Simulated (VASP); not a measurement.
Computed with modified Becke-Johnson potential (mBJ), VASP's PBE PAW potentials (set 64) (plane waves; VASP 6.6.1).

A VASP calculation is set up with these files.

INCAR:
```
SYSTEM = C2Si14
PREC = Accurate
ENCUT = 500
EDIFF = 1E-6
NELM = 200
ALGO = Normal
LREAL = Auto
LASPH = .TRUE.
ISMEAR = 0
SIGMA = 0.05
METAGGA = MBJ
LMIXTAU = .TRUE.
LWAVE = .FALSE.
LCHARG = .FALSE.
ISIF = 0
```

File POSCAR:
```
C2Si14
5.1923930
  0.0000000000   1.0000000449   1.0000000449
  1.0000000449   0.0000000000   1.0000000449
  1.0000000449   1.0000000449   0.0000000000
Si C
14 2
Direct
  0.9620206910   0.0126597697   0.0126597697
  0.1250000000   0.1250000000   0.1250000000
  0.0126597697   0.9620206910   0.5126597697
  0.1250000000   0.1250000000   0.6250000000
  0.0126597697   0.5126597697   0.9620206910
  0.1250000000   0.6250000000   0.1250000000
  0.0126597697   0.5126597697   0.5126597697
  0.5126597697   0.0126597697   0.0126597697
  0.5126597697   0.0126597697   0.4620206910
  0.6250000000   0.1250000000   0.6250000000
  0.5126597697   0.4620206910   0.0126597697
  0.6250000000   0.6250000000   0.1250000000
  0.4620206910   0.5126597697   0.5126597697
  0.6250000000   0.6250000000   0.6250000000
  0.1250000000   0.6250000000   0.6250000000
  0.6250000000   0.1250000000   0.1250000000
```

KPOINTS:
```
Automatic mesh
0
Gamma
4 4 4
0 0 0
```

POTCAR, in this order: Si C (PBE.64 set). Program: vasp_std. Read from the step before: WAVECAR.

Output

File OSZICAR:
```
       N       E                     dE             d eps       ncg     rms          rms(c)
DAV:   1     0.335942323234E+03    0.33594E+03   -0.15069E+01   656   0.239E+01    0.765E+00
DAV:   2     0.336522910701E+03    0.58059E+00   -0.32162E+00   656   0.913E+00    0.457E+00
DAV:   3     0.338302035208E+03    0.17791E+01   -0.47743E-01   771   0.269E+00    0.230E+00
DAV:   4     0.339823126996E+03    0.15211E+01   -0.11308E+00   755   0.373E+00    0.113E+00
DAV:   5     0.340490729109E+03    0.66760E+00   -0.55961E-01   737   0.259E+00    0.529E-01
DAV:   6     0.340614060541E+03    0.12333E+00   -0.52089E-02   682   0.107E+00    0.286E-01
DAV:   7     0.340770007880E+03    0.15595E+00   -0.57292E-03   698   0.392E-01    0.189E-01
DAV:   8     0.340891221517E+03    0.12121E+00   -0.21641E-03   718   0.212E-01    0.108E-01
DAV:   9     0.341015780716E+03    0.12456E+00   -0.33500E-03   681   0.302E-01    0.362E-02
DAV:  10     0.341033150131E+03    0.17369E-01   -0.92638E-04   744   0.155E-01    0.289E-02
DAV:  11     0.341047488854E+03    0.14339E-01   -0.12295E-04   764   0.489E-02    0.176E-02
DAV:  12     0.341061682403E+03    0.14194E-01   -0.64884E-05   735   0.323E-02    0.697E-03
DAV:  13     0.341060096317E+03   -0.15861E-02   -0.45275E-05   878   0.251E-02    0.101E-02
DAV:  14     0.341063130915E+03    0.30346E-02   -0.16632E-05   734   0.159E-02    0.310E-03
DAV:  15     0.341062788457E+03   -0.34246E-03   -0.15912E-06   429   0.582E-03    0.192E-03
DAV:  16     0.341065673224E+03    0.28848E-02   -0.19244E-06   459   0.563E-03    0.187E-03
DAV:  17     0.341063583192E+03   -0.20900E-02   -0.81493E-07   375   0.402E-03    0.104E-03
DAV:  18     0.341065246528E+03    0.16633E-02   -0.35236E-07   343   0.261E-03    0.103E-03
DAV:  19     0.341064488563E+03   -0.75797E-03   -0.13756E-07   341   0.154E-03    0.246E-04
DAV:  20     0.341064411485E+03   -0.77078E-04   -0.21238E-08   340   0.683E-04    0.267E-04
DAV:  21     0.341064348206E+03   -0.63278E-04   -0.31089E-09   340   0.339E-04    0.140E-04
DAV:  22     0.341064476166E+03    0.12796E-03   -0.54536E-09   340   0.336E-04    0.126E-04
DAV:  23     0.341064464606E+03   -0.11560E-04   -0.14156E-09   340   0.162E-04    0.976E-05
DAV:  24     0.341064444105E+03   -0.20501E-04   -0.21284E-10   340   0.733E-05    0.694E-05
DAV:  25     0.341064411438E+03   -0.32667E-04   -0.14606E-10   340   0.620E-05    0.279E-05
DAV:  26     0.341064389794E+03   -0.21644E-04   -0.13673E-10   337   0.593E-05    0.124E-05
DAV:  27     0.341064395278E+03    0.54847E-05   -0.69389E-11   337   0.387E-05    0.176E-05
DAV:  28     0.341064354780E+03   -0.40498E-04   -0.23213E-11   337   0.312E-05    0.248E-05
DAV:  29     0.341064366015E+03    0.11235E-04   -0.50696E-11   337   0.374E-05    0.437E-06
DAV:  30     0.341064373079E+03    0.70643E-05    0.28211E-12   337   0.141E-05    0.912E-06
DAV:  31     0.341064371199E+03   -0.18800E-05    0.54090E-12   337   0.845E-06    0.607E-06
DAV:  32     0.341064370847E+03   -0.35263E-06   -0.17161E-12   337   0.373E-06
   1 F= 0.34106437E+03 E0= 0.34106438E+03  d E =-.108642E-04
```

OUTCAR:
```
------------------------ aborting loop because EDIFF is reached ----------------------------------------
  volume of cell :      279.98
      direct lattice vectors                 reciprocal lattice vectors
     0.000000000  5.192393233  5.192393233    -0.096294710  0.096294710  0.096294710
     5.192393233  0.000000000  5.192393233     0.096294710 -0.096294710  0.096294710
     5.192393233  5.192393233  0.000000000     0.096294710  0.096294710 -0.096294710
 POSITION                                       TOTAL-FORCE (eV/Angst)
 -----------------------------------------------------------------------------------
      0.13147      5.06092      5.06092        -1.396617      1.396617      1.396617
      1.29810      1.29810      1.29810         0.000000     -0.000000     -0.000000
      7.65712      2.72767      5.06092         1.396617     -1.396617      1.396617
      3.89429      3.89429      1.29810         0.000000     -0.000000     -0.000000
      7.65712      5.06092      2.72767         1.396617      1.396617     -1.396617
      3.89429      1.29810      3.89429         0.000000     -0.000000     -0.000000
      5.32386      2.72767      2.72767        -1.396617     -1.396617     -1.396617
      0.13147      2.72767      2.72767        -1.396617     -1.396617     -1.396617
      2.46473      5.06092      2.72767         1.396617      1.396617     -1.396617
      3.89429      6.49049      3.89429         0.000000     -0.000000     -0.000000
      2.46473      2.72767      5.06092         1.396617     -1.396617      1.396617
      3.89429      3.89429      6.49049         0.000000     -0.000000     -0.000000
      5.32386      5.06092      5.06092        -1.396617      1.396617      1.396617
      6.49049      6.49049      6.49049         0.000000     -0.000000     -0.000000
      6.49049      3.89429      3.89429         0.000000     -0.000000     -0.000000
      1.29810      3.89429      3.89429         0.000000     -0.000000     -0.000000
 -----------------------------------------------------------------------------------
    total drift:                                0.000027      0.000027      0.000027
  FREE ENERGIE OF THE ION-ELECTRON SYSTEM (eV)
  ---------------------------------------------------
  free  energy   TOTEN  =       341.0643708468 eV

  energy  without entropy=      341.0643817110  energy(sigma->0) =      341.06437628

     CMBJ =    1.0000

     CMBJA=   -0.0120

     CMBJB=    1.0230

     CMBJE=    0.5000

    CMBJ =    1.1390
```
(Selected blocks of OUTCAR.)

OUTCAR:
```
 val. band max:        6.2512362942   @ k =   0.0000   0.0000   0.0000

 cond. band min:       6.4733458044   @ k =   0.0000   0.0000   0.0000


 Fermi energy:         6.3679753076

 k-point     1 :       0.0000    0.0000    0.0000
  band No.  band energies     occupation
      1      -7.3398      2.00000
      2      -6.5806      2.00000
      3      -4.0751      2.00000
      4      -3.5314      2.00000
      5      -3.5314      2.00000
      6      -3.5314      2.00000
      7      -1.8465      2.00000
      8      -1.8465      2.00000
      9      -1.8465      2.00000
     10      -1.5344      2.00000
     11      -1.5344      2.00000
     12      -1.3503      2.00000
     13      -1.3503      2.00000
     14      -1.3503      2.00000
     15      -0.7568      2.00000
     16       2.4033      2.00000
     17       2.4033      2.00000
     18       2.4033      2.00000
     19       3.2977      2.00000
     20       3.2977      2.00000
     21       3.2977      2.00000
     22       3.5234      2.00000
     23       3.5234      2.00000
     24       3.5234      2.00000
     25       5.1365      2.00000
     26       5.1365      2.00000
     27       5.1365      2.00000
     28       5.8269      2.00000
     29       5.8269      2.00000
     30       6.2512      1.99904
     31       6.2512      1.99904
     32       6.2512      1.99904
     33       6.4733      0.00288
     34       6.9661      0.00000
     35       7.1958      0.00000
     36       7.1958      0.00000
     37       7.6621      0.00000
     38       7.6621      0.00000
     39       7.6621      0.00000
     40       9.2062      0.00000
     41       9.2062      0.00000

 k-point     2 :       0.2500    0.0000    0.0000
  band No.  band energies     occupation
      1      -7.2066      2.00000
      2      -6.6513      2.00000
      3      -4.2626      2.00000
      4      -4.0064      2.00000
      5      -3.4696      2.00000
      6      -3.4696      2.00000
      7      -2.6153      2.00000
...
```

mBJ is a potential without an energy functional, so only the levels count.

The cell's shape comes from a PBE relaxation.
